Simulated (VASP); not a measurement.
VASP ran on this input.

**INCAR**
```
SYSTEM = Lu
PREC = Accurate
ENCUT = 400
EDIFF = 1E-6
NELM = 100
ALGO = Normal
LREAL = .FALSE.
LASPH = .TRUE.
ISMEAR = 1
SIGMA = 0.1
GGA = PE
LMAXMIX = 6
LWAVE = .FALSE.
LCHARG = .FALSE.
ISIF = 2
IBRION = 2
NSW = 2
EDIFFG = -0.01
```

File POSCAR:
```
Lu
1
    1.7500000000    -3.0310890000     0.0000000000
    1.7500000000     3.0310890000     0.0000000000
    0.0000000000     0.0000000000     5.5500000000
Lu
2
Direct
  0.3593708535   0.7092005750   0.2500000000
  0.6666670000   0.3333330000   0.7500000000
```

**KPOINTS**
```
Automatic mesh
0
Gamma
9 9 5
0 0 0
```

POTCAR, in this order: Lu_3 (PBE.64 set). Program: vasp_std.

The resulting files:

**standard output**
```
 POSCAR found type information on POSCAR Lu
 POSCAR found :  1 types and       2 ions
 Reading from existing POTCAR
 Reading from existing POTCAR
 LDA part: xc-table for (Slater+PW92), standard interpolation
 POSCAR, INCAR and KPOINTS ok, starting setup
 WAVECAR not read
 entering main loop
       N       E                     dE             d eps       ncg     rms          rms(c)
DAV:   1     0.376965435078E+02    0.37697E+02   -0.79086E+03  5912   0.133E+03
DAV:   2    -0.680606359031E+01   -0.44503E+02   -0.43389E+02  5439   0.653E+02
DAV:   3    -0.878744903940E+01   -0.19814E+01   -0.18999E+01  5485   0.573E+01
DAV:   4    -0.889655117426E+01   -0.10910E+00   -0.98504E-01  5930   0.105E+01
DAV:   5    -0.890033537982E+01   -0.37842E-02   -0.37798E-02  5467   0.188E+00    0.255E+01
DAV:   6    -0.888607858858E+01    0.14257E-01   -0.37183E-02  5354   0.429E+00    0.151E+01
DAV:   7    -0.889219457774E+01   -0.61160E-02   -0.67885E-02  5182   0.566E+00    0.378E-01
DAV:   8    -0.889206761817E+01    0.12696E-03   -0.47580E-03  5287   0.101E+00    0.989E-02
DAV:   9    -0.889207840678E+01   -0.10789E-04   -0.21525E-04  5520   0.230E-01    0.305E-02
DAV:  10    -0.889207383063E+01    0.45761E-05   -0.21792E-05  5525   0.736E-02    0.330E-02
DAV:  11    -0.889207429148E+01   -0.46086E-06   -0.73977E-07  3109   0.164E-02
   1 F= -.88920743E+01 E0= -.88921597E+01  d E =-.889207E+01
 curvature:   0.00 expect dE= 0.000E+00 dE for cont linesearch  0.000E+00
 trial: gam= 0.00000 g(F)=  0.314E-02 g(S)=  0.000E+00 ort = 0.000E+00 (trialstep = 0.100E+01)
 search vector abs. value=  0.314E-02
 bond charge predicted
       N       E                     dE             d eps       ncg     rms          rms(c)
DAV:   1    -0.889266715201E+01   -0.59332E-03   -0.30727E-01  4919   0.171E+01    0.113E-01
DAV:   2    -0.889493857116E+01   -0.22714E-02   -0.23017E-02  5349   0.143E+00    0.497E-02
DAV:   3    -0.889496691548E+01   -0.28344E-04   -0.39205E-04  5725   0.482E-01    0.383E-02
DAV:   4    -0.889496440523E+01    0.25103E-05   -0.29482E-05  5723   0.252E-01    0.135E-02
DAV:   5    -0.889496470859E+01   -0.30336E-06   -0.80932E-07  3096   0.312E-02
   2 F= -.88949647E+01 E0= -.88949086E+01  d E =-.289042E-02
 ZBRENT: can't locate minimum, use default step
 trial-energy change:   -0.002890  1 .order   -0.002898   -0.003140   -0.002655
 step:   4.0000(harm=  6.4815)  dis= 0.03161  next Energy=    -8.902250 (dE=-0.102E-01)
```

**OUTCAR**
```
------------------------ aborting loop because EDIFF is reached ----------------------------------------
  FORCE on cell =-STRESS in cart. coord.  units (eV):
  Direction    XX          YY          ZZ          XY          YZ          ZX
  --------------------------------------------------------------------------------------
  Total        0.1914475      0.1037396     -0.1954690      0.0964496      0.0000000      0.0000000
  in kB        5.2095549      2.8228985     -5.3189843      2.6245280      0.0000000      0.0000000
  external PRESSURE =       0.9044897 kB  Pullay stress =       0.0000000 kB
  volume of cell :       58.88
      direct lattice vectors                 reciprocal lattice vectors
     1.750000000 -3.031089000  0.000000000     0.285714286 -0.164957215  0.000000000
     1.750000000  3.031089000  0.000000000     0.285714286  0.164957215  0.000000000
     0.000000000  0.000000000  5.550000000     0.000000000  0.000000000  0.180180180
 POSITION                                       TOTAL-FORCE (eV/Angst)
 -----------------------------------------------------------------------------------
      1.86210      1.05672      1.38750        -0.138831     -0.063261      0.000000
      1.75790     -1.00672      4.16250         0.138831      0.063261      0.000000
 -----------------------------------------------------------------------------------
    total drift:                                0.000009     -0.000008      0.000000
  FREE ENERGIE OF THE ION-ELECTRON SYSTEM (eV)
  ---------------------------------------------------
  free  energy   TOTEN  =        -8.8949647086 eV

  energy  without entropy=       -8.8947963830  energy(sigma->0) =       -8.89490860
```
(Selected blocks of OUTCAR.)

### Question
From input and log, find the fault in this run and mend it.

### Answer
The cause: NSW is too small for the relaxation to finish. The run did not converge; its last values are not results. Against the sound run, the energy per atom (σ→0) goes up by 0.004 eV/atom; the pressure increases by 0.05 GPa; the largest force increases by 0.147 eV/Å. To mend it, set NSW = 40.

The mended run (PBE GGA, plane waves, VASP's PBE PAW potentials (set 64)) converges, and its OSZICAR ends with
```
   5 F= -.89030196E+01 E0= -.89025444E+01  d E =-.109453E-01
```

The compound is Lu in the hcp structure. In the starting cell atoms are displaced from their ideal sites.
